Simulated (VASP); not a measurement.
Level of theory: PBE GGA, VASP's PBE PAW potentials (set 64) (plane waves; VASP).

VASP input:

**POSCAR**
```
Mg28Se26
1
    0.0000000000     8.9883025905     8.9883025905
    8.9883025905     0.0000000000     8.9883025905
    8.9883025905     8.9883025905     0.0000000000
Mg Se
28 26
Direct
  0.0000000000   0.0000000000   0.0000000000
  0.0000000000   0.0000000000   0.3333330000
  0.0000000000   0.0000000000   0.6666670000
  0.0000000000   0.3333330000   0.0000000000
  0.0000000000   0.3333330000   0.3333330000
  0.0000000000   0.3333330000   0.6666670000
  0.0000000000   0.6666670000   0.0000000000
  0.0000000000   0.6666670000   0.3333330000
  0.0000000000   0.6666670000   0.6666670000
  0.3333330000   0.0000000000   0.0000000000
  0.3333330000   0.0000000000   0.3333330000
  0.3333330000   0.0000000000   0.6666670000
  0.3333330000   0.3333330000   0.0000000000
  0.3300950000   0.3313770000   0.3389570000
  0.4157950000   0.4150840000   0.4172210000
  0.3313470000   0.3321720000   0.6644790000
  0.3333330000   0.6666670000   0.0000000000
  0.3323600000   0.6651120000   0.3318860000
  0.3333330000   0.6666670000   0.6666670000
  0.6666670000   0.0000000000   0.0000000000
  0.6666670000   0.0000000000   0.3333330000
  0.6666670000   0.0000000000   0.6666670000
  0.6666670000   0.3333330000   0.0000000000
  0.6685840000   0.3359040000   0.3357740000
  0.6666670000   0.3333330000   0.6666670000
  0.6666670000   0.6666670000   0.0000000000
  0.6666670000   0.6666670000   0.3333330000
  0.6666670000   0.6666670000   0.6666670000
  0.0833330000   0.0833330000   0.0833330000
  0.0833330000   0.0833330000   0.4166670000
  0.0833330000   0.0833330000   0.7500000000
  0.0833330000   0.4166670000   0.0833330000
  0.0833330000   0.4166670000   0.4166670000
  0.0833330000   0.4166670000   0.7500000000
  0.0833330000   0.7500000000   0.0833330000
  0.0833330000   0.7500000000   0.4166670000
  0.0833330000   0.7500000000   0.7500000000
  0.4166670000   0.0833330000   0.0833330000
  0.4166670000   0.0833330000   0.4166670000
  0.4166670000   0.0833330000   0.7500000000
  0.4166670000   0.4166670000   0.0833330000
  0.4166670000   0.4166670000   0.7500000000
  0.4166670000   0.7500000000   0.0833330000
  0.4166670000   0.7500000000   0.4166670000
  0.4166670000   0.7500000000   0.7500000000
  0.7500000000   0.0833330000   0.0833330000
  0.7500000000   0.0833330000   0.4166670000
  0.7500000000   0.0833330000   0.7500000000
  0.7500000000   0.4166670000   0.0833330000
  0.7500000000   0.4166670000   0.4166670000
  0.7500000000   0.4166670000   0.7500000000
  0.7500000000   0.7500000000   0.0833330000
  0.7500000000   0.7500000000   0.4166670000
  0.7500000000   0.7500000000   0.7500000000
```

**KPOINTS**
```
K-points
0
gamma
  1 1 1
```

INCAR:
```
ALGO = Fast
EDIFF = 1E-5
EDIFFG = -0.03
ENCUT = 400
GGA = PE
IBRION = 2
ISIF = 2
ISMEAR = 0
ISYM = 0
LASPH = .TRUE.
LCHARG = .FALSE.
LMAXMIX = 4
LREAL = Auto
LWAVE = .FALSE.
NELM = 100
NELMIN = 4
NSW = 60
PREC = Normal
SIGMA = 0.05
SYSTEM = Mg28Se26
```

POTCAR, in this order: Mg Se (PBE.64 set). Program: vasp_gam.

The resulting files:

### OSZICAR
```
...
RMM:  11    -0.191623635064E+03    0.49910E-04   -0.22814E-05   172   0.816E-03    0.326E-02
RMM:  12    -0.191623633124E+03    0.19397E-05   -0.30123E-05   191   0.780E-03
   3 F= -.19162363E+03 E0= -.19158327E+03  d E =-.828226E+00
       N       E                     dE             d eps       ncg     rms          rms(c)
DAV:   1    -0.191807532155E+03   -0.18390E+00   -0.48707E+01   268   0.139E+01    0.388E+00
RMM:   2    -0.191886578219E+03   -0.79046E-01   -0.23104E+00   268   0.305E+00    0.132E+00
RMM:   3    -0.191848794739E+03    0.37783E-01   -0.29634E-01   269   0.115E+00    0.106E+00
RMM:   4    -0.191820093617E+03    0.28701E-01   -0.18834E-01   270   0.637E-01    0.213E-01
RMM:   5    -0.191821231495E+03   -0.11379E-02   -0.25399E-02   283   0.272E-01    0.164E-01
RMM:   6    -0.191821417742E+03   -0.18625E-03   -0.59716E-03   270   0.137E-01    0.504E-02
RMM:   7    -0.191821572869E+03   -0.15513E-03   -0.15328E-03   282   0.645E-02    0.371E-02
RMM:   8    -0.191821595890E+03   -0.23021E-04   -0.22959E-04   256   0.302E-02    0.183E-02
RMM:   9    -0.191821607630E+03   -0.11740E-04   -0.81941E-05   234   0.169E-02    0.994E-03
RMM:  10    -0.191821608260E+03   -0.62988E-06   -0.29572E-05   188   0.879E-03
   4 F= -.19182161E+03 E0= -.19182013E+03  d E =-.102620E+01
       N       E                     dE             d eps       ncg     rms          rms(c)
DAV:   1    -0.192074383028E+03   -0.25278E+00   -0.15106E+01   268   0.779E+00    0.201E+00
RMM:   2    -0.192144388016E+03   -0.70005E-01   -0.89339E-01   268   0.189E+00    0.426E-01
RMM:   3    -0.192145849948E+03   -0.14619E-02   -0.97320E-02   270   0.706E-01    0.494E-01
RMM:   4    -0.192142914964E+03    0.29350E-02   -0.36069E-02   270   0.335E-01    0.137E-01
RMM:   5    -0.192143231921E+03   -0.31696E-03   -0.65233E-03   284   0.146E-01    0.818E-02
RMM:   6    -0.192143227490E+03    0.44313E-05   -0.17007E-03   270   0.738E-02    0.224E-02
RMM:   7    -0.192143262830E+03   -0.35340E-04   -0.41505E-04   279   0.346E-02    0.187E-02
RMM:   8    -0.192143274664E+03   -0.11835E-04   -0.84274E-05   247   0.173E-02    0.829E-03
RMM:   9    -0.192143274525E+03    0.13897E-06   -0.22436E-05   178   0.873E-03
   5 F= -.19214327E+03 E0= -.19214327E+03  d E =-.321666E+00
       N       E                     dE             d eps       ncg     rms          rms(c)
DAV:   1    -0.192150425075E+03   -0.71504E-02   -0.61844E-01   304   0.159E+00    0.397E-01
RMM:   2    -0.192153177704E+03   -0.27526E-02   -0.36251E-02   269   0.382E-01    0.826E-02
RMM:   3    -0.192153214541E+03   -0.36837E-04   -0.41122E-03   270   0.144E-01    0.909E-02
RMM:   4    -0.192153073370E+03    0.14117E-03   -0.15835E-03   270   0.688E-02    0.271E-02
RMM:   5    -0.192153087046E+03   -0.13676E-04   -0.29447E-04   280   0.303E-02    0.168E-02
RMM:   6    -0.192153087559E+03   -0.51290E-06   -0.73366E-05   245   0.152E-02
   6 F= -.19215309E+03 E0= -.19215309E+03  d E =-.331479E+00
       N       E                     dE             d eps       ncg     rms          rms(c)
DAV:   1    -0.192182065608E+03   -0.28979E-01   -0.21328E+00   268   0.292E+00    0.727E-01
RMM:   2    -0.192192375465E+03   -0.10310E-01   -0.12587E-01   269   0.712E-01    0.131E-01
RMM:   3    -0.192192888148E+03   -0.51268E-03   -0.13312E-02   271   0.265E-01    0.161E-01
RMM:   4    -0.192192673114E+03    0.21503E-03   -0.34769E-03   270   0.112E-01    0.625E-02
RMM:   5    -0.192192713119E+03   -0.40005E-04   -0.51751E-04   277   0.470E-02    0.351E-02
RMM:   6    -0.192192720587E+03   -0.74678E-05   -0.13226E-04   270   0.225E-02    0.953E-03
RMM:   7    -0.192192723973E+03   -0.33859E-05   -0.35448E-05   189   0.104E-02
   7 F= -.19219272E+03 E0= -.19219272E+03  d E =-.396364E-01
       N       E                     dE             d eps       ncg     rms          rms(c)
DAV:   1    -0.192195412754E+03   -0.26922E-02   -0.59180E-01   312   0.154E+00    0.378E-01
RMM:   2    -0.192198321416E+03   -0.29087E-02   -0.35247E-02   269   0.376E-01    0.695E-02
RMM:   3    -0.192198467273E+03   -0.14586E-03   -0.37180E-03   271   0.140E-01    0.853E-02
RMM:   4    -0.192198408162E+03    0.59112E-04   -0.96314E-04   270   0.594E-02    0.331E-02
RMM:   5    -0.192198419541E+03   -0.11380E-04   -0.14234E-04   272   0.248E-02    0.187E-02
RMM:   6    -0.192198421686E+03   -0.21448E-05   -0.35306E-05   196   0.118E-02
   8 F= -.19219842E+03 E0= -.19219842E+03  d E =-.453341E-01
       N       E                     dE             d eps       ncg     rms          rms(c)
DAV:   1    -0.192207649129E+03   -0.92296E-02   -0.10527E+00   280   0.208E+00    0.482E-01
RMM:   2    -0.192212656040E+03   -0.50069E-02   -0.60256E-02   269   0.499E-01    0.891E-02
RMM:   3    -0.192213022698E+03   -0.36666E-03   -0.62574E-03   271   0.187E-01    0.122E-01
RMM:   4    -0.192212953085E+03    0.69612E-04   -0.13569E-03   270   0.752E-02    0.474E-02
RMM:   5    -0.192212972443E+03   -0.19358E-04   -0.20493E-04   273   0.312E-02    0.234E-02
RMM:   6    -0.192212976722E+03   -0.42791E-05   -0.47294E-05   208   0.137E-02
   9 F= -.19221298E+03 E0= -.19221298E+03  d E =-.145550E-01
       N       E                     dE             d eps       ncg     rms          rms(c)
DAV:   1    -0.192212999450E+03   -0.27007E-04   -0.76571E-01   280   0.178E+00    0.413E-01
RMM:   2    -0.192216668247E+03   -0.36688E-02   -0.44081E-02   269   0.428E-01    0.762E-02
RMM:   3    -0.192216944234E+03   -0.27599E-03   -0.45839E-03   271   0.161E-01    0.105E-01
RMM:   4    -0.192216894898E+03    0.49336E-04   -0.98148E-04   270   0.641E-02    0.406E-02
RMM:   5    -0.192216909026E+03   -0.14128E-04   -0.14955E-04   272   0.267E-02    0.196E-02
RMM:   6    -0.192216912251E+03   -0.32244E-05   -0.36243E-05   196   0.118E-02
  10 F= -.19221691E+03 E0= -.19221691E+03  d E =-.184906E-01
       N       E                     dE             d eps       ncg     rms          rms(c)
DAV:   1    -0.192221531606E+03   -0.46226E-02   -0.37767E-01   280   0.124E+00    0.284E-01
RMM:   2    -0.192223221604E+03   -0.16900E-02   -0.20383E-02   270   0.291E-01    0.552E-02
RMM:   3    -0.192223349117E+03   -0.12751E-03   -0.20776E-03   269   0.109E-01    0.743E-02
RMM:   4    -0.192223332873E+03    0.16244E-04   -0.52038E-04   269   0.452E-02    0.250E-02
RMM:   5    -0.192223341283E+03   -0.84094E-05   -0.77140E-05   246   0.186E-02
  11 F= -.19222334E+03 E0= -.19222334E+03  d E =-.642903E-02
       N       E                     dE             d eps       ncg     rms          rms(c)
DAV:   1    -0.192223417216E+03   -0.84343E-04   -0.53394E-01   268   0.148E+00    0.340E-01
RMM:   2    -0.192225835859E+03   -0.24186E-02   -0.29127E-02   270   0.349E-01    0.661E-02
RMM:   3    -0.192226017637E+03   -0.18178E-03   -0.29714E-03   269   0.130E-01    0.890E-02
RMM:   4    -0.192225994844E+03    0.22794E-04   -0.75152E-04   269   0.542E-02    0.299E-02
RMM:   5    -0.192226007071E+03   -0.12228E-04   -0.11090E-04   266   0.223E-02    0.168E-02
RMM:   6    -0.192226009140E+03   -0.20683E-05   -0.22995E-05   174   0.974E-03
  12 F= -.19222601E+03 E0= -.19222601E+03  d E =-.909689E-02
       N       E                     dE             d eps       ncg     rms          rms(c)
DAV:   1    -0.192228110783E+03   -0.21037E-02   -0.47353E-01   280   0.140E+00    0.318E-01
RMM:   2    -0.192230160097E+03   -0.20493E-02   -0.25125E-02   270   0.324E-01    0.626E-02
RMM:   3    -0.192230325351E+03   -0.16525E-03   -0.26376E-03   271   0.121E-01    0.846E-02
RMM:   4    -0.192230301973E+03    0.23378E-04   -0.63305E-04   270   0.502E-02    0.276E-02
RMM:   5    -0.192230312324E+03   -0.10351E-04   -0.10796E-04   266   0.212E-02    0.130E-02
RMM:   6    -0.192230313564E+03   -0.12400E-05   -0.24722E-05   176   0.950E-03
  13 F= -.19223031E+03 E0= -.19223031E+03  d E =-.430442E-02
```

File OUTCAR:
```
------------------------ aborting loop because EDIFF is reached ----------------------------------------
  FORCE on cell =-STRESS in cart. coord.  units (eV):
  Direction    XX          YY          ZZ          XY          YZ          ZX
  --------------------------------------------------------------------------------------
  Total       16.4394487     16.5081697     16.5351274     -0.1082125      0.0560137     -0.0511721
  in kB       18.1357192     18.2115311     18.2412703     -0.1193782      0.0617933     -0.0564522
  external PRESSURE =      18.1961735 kB  Pullay stress =       0.0000000 kB
  volume of cell :     1452.32
      direct lattice vectors                 reciprocal lattice vectors
     0.000000000  8.988302591  8.988302591    -0.055627856  0.055627856  0.055627856
     8.988302591  0.000000000  8.988302591     0.055627856 -0.055627856  0.055627856
     8.988302591  8.988302591  0.000000000     0.055627856  0.055627856 -0.055627856
 POSITION                                       TOTAL-FORCE (eV/Angst)
 -----------------------------------------------------------------------------------
      8.98784     17.97565      8.98818         0.003482      0.003524     -0.000679
      2.99819      2.99334      0.00878         0.004977     -0.004236     -0.006014
      5.99573     14.98287      8.98794        -0.002056     -0.005505      0.007518
      3.00213      8.99680     11.98102         0.002304     -0.003029     -0.002850
      5.97739      2.99643      2.99928        -0.001162      0.010283     -0.000489
      8.99648     14.97951     11.91270        -0.006943      0.004082      0.020650
      5.99508      8.98682     14.98145         0.000065      0.002559     -0.007006
      8.98919     11.92191     14.98487        -0.007430      0.019258     -0.000683
     12.03724     14.98566     14.99057        -0.012601      0.000838     -0.004000
      0.00801      2.99879      2.99728        -0.014367     -0.003345     -0.001427
     11.97412      5.98659     11.98168         0.002665      0.007648     -0.012285
     14.97480      8.98954     11.91342         0.007691     -0.004482      0.022430
      2.99568      3.00026      5.99424         0.001333     -0.009674      0.005262
      5.55859      5.54909      5.52593         0.016170      0.007467     -0.002213
      7.45389      7.48360      7.51788         0.014766      0.002281     -0.024772
      9.42142      9.42504      5.53466        -0.014857     -0.021529      0.013688
     14.97784     11.92541      8.97770         0.009233      0.012056      0.008111
      9.40701      5.55515      9.41745        -0.000431      0.003584     -0.001917
     12.03053      8.97885      8.97338        -0.004226      0.000481      0.007885
      8.98857      5.99348     14.98054        -0.004617      0.007143      0.003425
     11.93920      8.98341     14.99456         0.004958     -0.010442     -0.014487
     14.98177     12.04199     14.99014         0.012167     -0.009233     -0.013490
     11.94081     14.99060      8.97524         0.003679      0.004816     -0.002893
      5.58106      9.42828      9.43461        -0.011882      0.012801     -0.004923
      8.99319     12.04387      8.97894        -0.013842     -0.014984      0.010010
     14.97640     14.98374     12.04794         0.015680     -0.004375     -0.010913
      8.99477      8.98711     12.05041        -0.008936      0.001264     -0.020553
     11.98491     11.98414     11.98451         0.004549      0.003686      0.002332
      1.49743      1.49646      1.49722        -0.006357      0.004259      0.007296
      4.48969      4.49985      1.49507         0.014372     -0.008959      0.017447
      7.49188      7.49169      1.48385         0.004466     -0.002724      0.005797
      4.48837      1.49853      4.50397         0.010966      0.002558     -0.010163
      7.55809      4.46093      4.45672        -0.016143      0.000116     -0.003863
     10.51872      7.43305      4.45871        -0.003810      0.005630      0.001168
      7.49107      1.48203      7.49008         0.001464      0.007159      0.001259
     10.51045      4.46351      7.43989        -0.002651     -0.000104      0.000337
     13.50040      7.48957      7.49005        -0.016881      0.001014     -0.000360
      1.50028      4.49423      4.50123        -0.014031     -0.002310     -0.019664
      4.46375      7.54603      4.45843        -0.002921     -0.003552     -0.002805
      7.42402     10.51383      4.46208         0.019168      0.005694     -0.006894
      4.48229      4.48096      7.53254        -0.007591     -0.015043      0.001263
     10.49991     10.50292      7.53464         0.009079      0.008682     -0.005670
      7.42420      4.46535     10.51444         0.012918     -0.013956      0.003803
     10.49856      7.54330     10.50192         0.012220     -0.013494      0.010376
     13.46301     10.49039     10.47852         0.013627      0.000990      0.004753
      1.48312      7.49187      7.48987         0.012536      0.000598      0.002865
      4.48064     10.50522      7.44445        -0.006534      0.006667      0.021325
      7.49220     13.49779      7.49093        -0.001098     -0.006523      0.001115
      4.47963      7.43942     10.50583        -0.015947      0.006407      0.012073
      7.55766     10.52619     10.52716        -0.005825      0.002082     -0.001966
     10.50806     13.47824     10.47683        -0.011252     -0.000206      0.010780
      7.49168      7.49042     13.49383        -0.000642      0.001734      0.001299
     10.50446     10.48923     13.48735        -0.016697      0.000453     -0.012392
     13.47127     13.47716     13.48554         0.017194     -0.000108     -0.008898
 -----------------------------------------------------------------------------------
    total drift:                               -0.095075     -0.029867     -0.024902
  FREE ENERGIE OF THE ION-ELECTRON SYSTEM (eV)
  ---------------------------------------------------
  free  energy   TOTEN  =      -192.2303135636 eV

  energy  without entropy=     -192.2303135636  energy(sigma->0) =     -192.23031356

 reached required accuracy - stopping structural energy minimisation
```
(Selected blocks of OUTCAR.)

### CONTCAR
```
Mg28Se26
   1.00000000000000
     0.0000000000000000    8.9883025905000000    8.9883025905000000
     8.9883025905000000    0.0000000000000000    8.9883025905000000
     8.9883025905000000    8.9883025905000000    0.0000000000000000
  Mg              Se
    28    26
Direct
     0.9999657205977720    0.0000206140936980    0.9999278007845203
     0.0002185590252761    0.0007583919445927    0.3328074715037323
     0.9999150868925423    0.0000448271562779    0.6670146061199361
     0.9999492418947278    0.3330076307603095    0.0009961631590430
     0.0010190960639148    0.3326681692445110    0.3323503184413545
     0.9955009929481667    0.3298551653579359    0.6710545803367145
     0.9998099419137302    0.6669615587104808    0.0000255898250927
     0.9967173314156387    0.6704352642823661    0.3296636294620144
     0.9979075526296526    0.6698788122204082    0.6693324515289458
     0.3331032770368635    0.0003614166997575    0.0005294925496973
     0.3334417619240029    0.9995884323123329    0.3326004378681193
     0.3297706748228746    0.9956649110747471    0.6703672669849705
     0.3337020119204977    0.3331918124696862    0.0000943959842163
     0.3068669775473067    0.3079245374589107    0.3105007197132321
     0.4198563546579117    0.4165511446875195    0.4127368078963132
     0.3080827951434085    0.3076800096896521    0.7405063135418147
     0.3296097748837586    0.6692105675708012    0.9971599566021937
     0.3096022601844610    0.7381430021393869    0.3084401902062212
     0.3294120008688005    0.6689281288350657    0.6695368981525502
     0.6667243858435253    0.9999459572866299    0.0000841095905579
     0.6696908494569430    0.9985392458519782    0.3297653691990857
     0.6703354594745961    0.9974037257576612    0.6694041938823320
     0.6689266092686207    0.3296199512909307    0.9988632469365648
     0.7388391663045656    0.3108145761315890    0.3101105396838835
     0.6691820899461356    0.3297765743788181    0.6707671981785743
     0.6706100515386920    0.6697926280366612    0.9964169615108639
     0.6699119888393721    0.6707647757445510    0.3299552738971392
     0.6666295001152742    0.6667156210380832    0.6666740386347848
     0.0832336758478424    0.0833406041218227    0.0832565656757491
     0.0837325248550934    0.0826023590719210    0.4169009542836747
     0.0825327842886091    0.0825540125870128    0.7509601284260878
     0.0842276667823989    0.4168647959274449    0.0824921223586847
     0.0756298694441561    0.4202061679612008    0.4206743116233753
     0.0763786944650914    0.4196779171595184    0.7505900629616188
     0.0823872155168522    0.7509275009679347    0.0824966217474839
     0.0774874838590764    0.7502431942161745    0.4191040073265159
     0.0822859142361948    0.7510250955512024    0.7509718443197739
     0.4169409033001876    0.0838471881217046    0.0830674098995220
     0.4194738749458286    0.0765521425704834    0.4200650033963882
     0.4200952427844168    0.0763363588997502    0.7496281048811080
     0.4189453475255095    0.4190927442564139    0.0795871081141475
     0.4193031800333080    0.4189687105890678    0.7492065694626707
     0.4203012720954504    0.7494902932074139    0.0764947994010790
     0.4198041482642776    0.7485940814125107    0.4194308549438303
     0.4175371883536058    0.7482581999176857    0.7495786176880936
     0.7508990277848769    0.0823914157943658    0.0826138156747338
     0.7492529110354025    0.0789843363118944    0.4195130004965957
     0.7507825962883412    0.0826259083959940    0.7509240875146833
     0.7490635121509799    0.4197696808854404    0.0786145362527686
     0.7507361413710236    0.4204704125573547    0.4203620915182840
     0.7480278062303098    0.4175792111157904    0.7515029086396021
     0.7505629803404098    0.7507024060699830    0.0827892687496127
     0.7494248855351292    0.7511198821274226    0.4175613363781955
     0.7504996395066017    0.7498439279771512    0.7489118460912454
```

The supercell is sampled at Γ alone, which is coarse: total energies, pressure and levels can be off, energies of defects by several tenths of an eV.

The cell is a supercell with a defect, built from a database entry that may be metastable or hypothetical: Mg_Se. The run is not spin-polarised, so no state with unpaired spins was tried.
